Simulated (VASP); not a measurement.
# Be2RuPt (R-3m) in VASP: single point with PBE

Aim: the single point of Be2RuPt with PBE.

All numbers are computed with VASP 6.6.1; they aren't measurements. Logs are shortened: lines on timing, memory, paths and dates and some standing lists are left out, and cuts for length are marked.

## 1. The cell of the first run

Symmetry: R-3m, No. 166, trigonal system. Conventional cell: a = 3.055 Å, b = 3.055 Å, c = 16.125 Å, α = 90.00°, β = 90.00°, γ = 120.00°. Within 2.6 Å of Be (site symmetry 3m) lie 3 Pt at 1.98 Å and 3 Be at 2.51 Å and 3 Ru at 2.52 Å. Within 3.3 Å of Ru (site symmetry -3m) lie 6 Be at 2.52 Å and 6 Ru at 3.05 Å and 6 Pt at 3.21 Å. Pt (site symmetry -3m) has 6 Be at 1.98 Å within 2.6 Å.

## 2. Single point, PBE

The input, INCAR:

```
PREC = Accurate
ENCUT = 600
EDIFF = 1E-6
ISMEAR = 0
SIGMA = 0.1
LREAL = F
LASPH = T
NELM = 120
ALGO = Normal
ISIF = 2
LWAVE = F
LCHARG = F
GGA = PE
NBANDS = 22
GGA_COMPAT = F
```

The input, KPOINTS:

```
Automatic mesh
0
Gamma
  6 6 6
```

The input, POSCAR:

```
Be2RuPt
1.0
    1.5274276696      0.8818607762      5.3749020709
   -1.5274276696      0.8818607762      5.3749020709
    0.0000000000     -1.7637215525      5.3749020709
Be Ru Pt
2 1 1
Direct
    0.2220000000      0.2220000000      0.2220000000
    0.7780000000      0.7780000000      0.7780000000
    0.0000000000      0.0000000000      0.0000000000
    0.5000000000      0.5000000000      0.5000000000
```

Potentials or basis: VASP PAW PBE potentials, release 64 (Be, Ru_pv, Pt).

On the command line:

```console
$ cat potpaw_PBE.64/Be/POTCAR potpaw_PBE.64/Ru_pv/POTCAR potpaw_PBE.64/Pt/POTCAR > POTCAR
$ mpirun -np 1 vasp_std > vasp.out
```

OUTCAR:

```text
PREC = Accurate
   ENCUT = 600
   EDIFF = 1E-6
   ISMEAR = 0
   LREAL = F
   LASPH = T
   NELM = 120
   ISIF = 2
   GGA = PE

 ion  position               nearest neighbor table
   1  0.222  0.222  0.222-   4 1.98   4 1.98   4 1.98   3 2.52   3 2.52   3 2.52
   2  0.778  0.778  0.778-   4 1.98   4 1.98   4 1.98   3 2.52   3 2.52   3 2.52
   3  0.000  0.000  0.000-   2 2.52   2 2.52   1 2.52   1 2.52   2 2.52   1 2.52   4 3.21   4 3.21
                             4 3.21   4 3.21   4 3.21   4 3.21
   4  0.500  0.500  0.500-   1 1.98   1 1.98   2 1.98   2 1.98   1 1.98   2 1.98   3 3.21   3 3.21
                             3 3.21   3 3.21   3 3.21   3 3.21

  LATTYP: Found a trigonal (rhomboedric) cell.
 ALAT       =     5.6568795273
 COS(alpha) =     0.8541865978

  Lattice vectors:

 A1 = (   1.5274276696,   0.8818607762,   5.3749020709)
 A2 = (  -1.5274276696,   0.8818607762,   5.3749020709)
 A3 = (   0.0000000000,  -1.7637215525,   5.3749020709)

Analysis of symmetry for initial positions (statically):
=====================================================================
 Subroutine PRICEL returns:
 Original cell was already a primitive cell.

 Routine SETGRP: Setting up the symmetry group for a
 trigonal (rhombohedral) supercell.

 Subroutine GETGRP returns: Found 12 space group operations
 (whereof 12 operations were pure point group operations)
 out of a pool of 12 trial point group operations.

The static configuration has the point symmetry D_3d.

Analysis of symmetry for dynamics (positions and initial velocities):
=====================================================================
 Subroutine PRICEL returns:
 Original cell was already a primitive cell.

 Routine SETGRP: Setting up the symmetry group for a
 trigonal (rhombohedral) supercell.

 Subroutine GETGRP returns: Found 12 space group operations
 (whereof 12 operations were pure point group operations)
 out of a pool of 12 trial point group operations.

The dynamic configuration has the point symmetry D_3d.

 Subroutine INISYM returns: Found 12 space group operations
 (whereof 12 operations are pure point group operations),
 and found     1 'primitive' translations

----------------------------------------------------------------------------------------

                                     Primitive cell

  volume of cell :      43.4393

  direct lattice vectors                    reciprocal lattice vectors
     1.527427670  0.881860776  5.374902071     0.327347743  0.188994307  0.062016634
    -1.527427670  0.881860776  5.374902071    -0.327347743  0.188994307  0.062016634
     0.000000000 -1.763721553  5.374902071     0.000000000 -0.377988615  0.062016634

  length of vectors
     5.656879527  5.656879527  5.656879527     0.383042368  0.383042368  0.383042368

  position of ions in fractional coordinates (direct lattice)
     0.222000000  0.222000000  0.222000000
     0.778000000  0.778000000  0.778000000
     0.000000000  0.000000000  0.000000000
     0.500000000  0.500000000  0.500000000

  ion indices of the primitive-cell ions
   primitive index   ion index
                 1           1
                 2           2
                 3           3
                 4           4

----------------------------------------------------------------------------------------

 KPOINTS: Automatic mesh

Automatic generation of k-mesh.
 Grid dimensions read from file:
 generate k-points for:    6    6    6

 Generating k-lattice:

  Cartesian coordinates                     Fractional coordinates (reciprocal lattice)
     0.054557957  0.031499051  0.010336106     0.166666667 -0.000000000 -0.000000000
    -0.054557957  0.031499051  0.010336106    -0.000000000  0.166666667 -0.000000000
     0.000000000 -0.062998102  0.010336106    -0.000000000 -0.000000000  0.166666667

  Length of vectors
     0.063840395  0.063840395  0.063840395

  Shift w.r.t. Gamma in fractional coordinates (k-lattice)
     0.000000000  0.000000000  0.000000000

 Subroutine IBZKPT returns following result:
 ===========================================

 Found     32 irreducible k-points:

 Following reciprocal coordinates:
            Coordinates               Weight
  0.000000  0.000000  0.000000      1.000000
  0.166667 -0.000000  0.000000      6.000000
  0.333333 -0.000000  0.000000      6.000000
  0.500000 -0.000000 -0.000000      3.000000
  0.166667  0.166667  0.000000      6.000000
  0.333333  0.166667  0.000000     12.000000
[... 16 lines left out ...]
  0.500000  0.500000  0.166667      6.000000
 -0.333333  0.500000  0.166667     12.000000
 [... further k-points ...]
   k-points           NKPTS =     32   k-points in BZ     NKDIM =     32   number of bands    NBANDS=     22
   number of dos      NEDOS =    301   number of ions     NIONS =      4
   total plane-waves  NPLWV = 110592
   dimension x,y,z NGX =    48 NGY =   48 NGZ =   48
   dimension x,y,z NGXF=    96 NGYF=   96 NGZF=   96
   ions per type =               2   1   1
   NGX,Y,Z   is equivalent  to a cutoff of  14.11, 14.11, 14.11 a.u.
   NGXF,Y,Z  is equivalent  to a cutoff of  28.21, 28.21, 28.21 a.u.
 SYSTEM =  unknown system
   PREC   = accura    normal or accurate (medium, high low for compatibility)
   ISTART =      0    job   : 0-new  1-cont  2-samecut
   ICHARG =      2    charge: 1-file 2-atom 10-const
   ISPIN  =      1    spin polarized calculation?
   LNONCOLLINEAR =      F non collinear calculations
   LSORBIT =      F    spin-orbit coupling
   LASPH  =      T    aspherical Exc in radial PAW
   ENCUT  =  600.0 eV  44.10 Ry    6.64 a.u.  11.30 11.30 11.30*2*pi/ulx,y,z
   NELM   =    120;   NELMIN=  2; NELMDL= -5     # of ELM steps
   EDIFF  = 0.1E-05   stopping-criterion for ELM
   LREAL  =      F    real-space projection
   EDIFFG = 0.1E-04   stopping-criterion for IOM
   NSW    =      0    number of steps for IOM
   IBRION =     -1    ionic relax: 0-MD 1-quasi-New 2-CG
   NFREE  =      0    steps in history (QN), initial steepest desc. (CG)
   ISIF   =      2    stress and relaxation
   ISYM   =      2    0-nonsym 1-usesym 2-fastsym
   POTIM  = 0.5000    time-step for ionic-motion
   TEBEG  =    0.0;   TEEND  =   0.0 temperature during run
   PSTRESS=    0.0 pullay stress
   NELECT =      28.0000    total number of electrons
   NUPDOWN=      -1.0000    fix difference up-down
   EMIN   =  10.00;   EMAX   =-10.00  energy-range for DOS
   EFERMI =   0.00;   METHOD = LEGACY
   ISMEAR =     0;   SIGMA  =   0.10  broadening in eV -4-tet -1-fermi 0-gaus
   EFERMI_NEDOS =   21; number of points for ismear=-14 and -15
   IALGO  =     38    algorithm
   IMIX   =      4    mixing-type and parameters
     AMIX     =   0.40;   BMIX     =  1.00
     AMIX_MAG =   1.60;   BMIX_MAG =  1.00
  volume/ion in A,a.u.               =      10.86        73.29
  Fermi-wavevector in a.u.,A,eV,Ry     =   1.414165  2.672384 27.209774  1.999862
  Thomas-Fermi vector in A             =   2.535735
   LORBIT       =      0    0 simple, 1 ext, 2 COOP (PROOUT), +10 PAW based schemes
   GGA     = PE    functional components
   LHFCALC =     F    Hartree Fock is set to
   AEXX    =    0.0000 exact exchange contribution
   IVDW    =     0    specifies the selected vdW correction
   LEPSILON=     F    determine dielectric tensor
   LRPA    =     F    only Hartree local field effects (RPA)
 non-spin polarized calculation
 Gauss-broadening in eV      SIGMA  =   0.10
  energy-cutoff  :      600.00
  volume of cell :       43.44
 maximum number of plane-waves:      1468
 NGX is ok and might be reduce to    48
   NGX = 23   NGY = 23   NGZ = 23

 number of electron      27.9999999 magnetization

 Free energy of the ion-electron system (eV)
  ---------------------------------------------------
  ext. energy  EPLUGINS =         0.00000000
  ---------------------------------------------------
  free energy    TOTEN  =       -19.47135411 eV

  energy without entropy =      -19.45526844  energy(sigma->0) =      -19.46331127

 E-fermi :  10.4814     XC(G=0): -12.6442

 val. band max:       10.4716408504   @ k =   0.5000   0.3333   0.1667
 cond. band min:      10.5344718533   @ k =   0.1667   0.1667   0.0000
 fundamental gap:      0.0628310029
 Fermi energy:        10.4813536250

 k-point     1 :       0.0000    0.0000    0.0000
  band No.  band energies     occupation
      1     -31.6818      2.00000
      2     -31.6818      2.00000
      3     -31.5789      2.00000
      4      -1.0055      2.00000
      5       3.0678      2.00000
      6       3.3143      2.00000
[... 14 lines left out ...]
     21      22.2834      0.00000
     22      23.3752      0.00000

 k-point     2 :       0.1667   -0.0000    0.0000
  band No.  band energies     occupation
      1     -31.7362      2.00000
      2     -31.6951      2.00000
      3     -31.5713      2.00000
      4      -0.2982      2.00000
      5       3.1140      2.00000
      6       3.6265      2.00000
[... 14 lines left out ...]
     21      20.8871      0.00000
     22      21.6001      0.00000

 k-point     3 :       0.3333   -0.0000    0.0000
  band No.  band energies     occupation
      1     -31.8440      2.00000
      2     -31.7218      2.00000
      3     -31.5561      2.00000
      4       1.1127      2.00000
      5       3.3205      2.00000
      6       4.0171      2.00000
[... 14 lines left out ...]
     21      20.2463      0.00000
     22      22.2813      0.00000
[... 476 lines left out ...]
 k-point    23 :       0.5000    0.5000    0.1667
  band No.  band energies     occupation
      1     -31.8439      2.00000
      2     -31.7218      2.00000
      3     -31.5560      2.00000
      4       1.1135      2.00000
      5       3.3475      2.00000
      6       3.7927      2.00000
[... 14 lines left out ...]
     21      20.7266      0.00000
     22      22.3203      0.00000

 k-point    24 :      -0.3333    0.5000    0.1667
  band No.  band energies     occupation
      1     -31.8700      2.00000
      2     -31.7628      2.00000
      3     -31.5483      2.00000
      4       2.0211      2.00000
      5       3.3787      2.00000
      6       3.9459      2.00000
[... 14 lines left out ...]
     21      19.7354      0.00000
     22      20.8262      0.00000

 [... further k-points ...]

------------------------ aborting loop because EDIFF is reached ----------------------------------------

  FORCE on cell =-STRESS in cart. coord.  units (eV):
  Direction    XX          YY          ZZ          XY          YZ          ZX
  --------------------------------------------------------------------------------------
  -------------------------------------------------------------------------------------
  Total       17.3058490     17.3058490      4.3923576      0.0000000     -0.0000000      0.0000000
  in kB      638.2943595    638.2943595    162.0040181      0.0000000     -0.0000000      0.0000000
  external PRESSURE =     479.5309124 kB  Pullay stress =       0.0000000 kB

 VOLUME and BASIS-vectors are now :
 -----------------------------------------------------------------------------
  energy-cutoff  :      600.00
  volume of cell :       43.44
      direct lattice vectors                 reciprocal lattice vectors
     1.527427670  0.881860776  5.374902071     0.327347743  0.188994307  0.062016634
    -1.527427670  0.881860776  5.374902071    -0.327347743  0.188994307  0.062016634
     0.000000000 -1.763721553  5.374902071     0.000000000 -0.377988615  0.062016634

 POSITION                                       TOTAL-FORCE (eV/Angst)
 -----------------------------------------------------------------------------------
      0.00000     -0.00000      3.57968         0.000000     -0.000000      6.060009
      0.00000     -0.00000     12.54502         0.000000      0.000000     -6.060009
      0.00000      0.00000      0.00000         0.000000     -0.000000      0.000000
      0.00000     -0.00000      8.06235         0.000000     -0.000000     -0.000000
 -----------------------------------------------------------------------------------
    total drift:                                0.000000      0.000000     -0.000000

  FREE ENERGIE OF THE ION-ELECTRON SYSTEM (eV)
  ---------------------------------------------------
  free  energy   TOTEN  =       -19.4713541067 eV

  energy  without entropy=      -19.4552684387  energy(sigma->0) =      -19.46331127
```

Wall time 78 s (1 thread of Intel Xeon (Emerald Rapids), shared host); peak memory 0.35 GiB.

Results:

```
Free energy            : -19.4714 eV
Pressure               : 48.0 GPa
Largest force          : 6.060 eV/Å
Band gap on the k mesh : zero (bands 14 and 15 overlap by 0.75 eV)
```

Forces on the atoms (eV/Å):
```
Be   0.000  0.000  6.060
Be   0.000  0.000 -6.060
Ru   0.000  0.000  0.000
Pt   0.000  0.000  0.000
```

Levels at points of the mesh, in eV from the Fermi level:
```tsv
k point	band 12	band 13	band 14	band 15	band 16	band 17
(0.00, 0.00, 0.00)	-1.43	-1.43	-0.11	-0.11	1.33	6.74
(0.50, 0.00, 0.00)	-1.91	-1.40	-0.07	0.83	1.67	3.38
(0.50, 0.50, 0.00)	-1.70	-0.49	-0.40	0.69	0.84	2.14
(0.50, 0.50, 0.50)	-1.62	-1.62	-0.34	-0.34	4.05	6.61
```

Caveat: the k points lie up to 0.40 Å⁻¹ apart, too coarse for converged energies and pressures of a metal; spin-orbit coupling is left out, which moves the levels of the heavy elements; forces of over 1 eV/Å act on the atoms, so gaps and moduli don't describe the material at rest.

The gap in the log of VASP goes by the Fermi energy; the results here count the filled bands.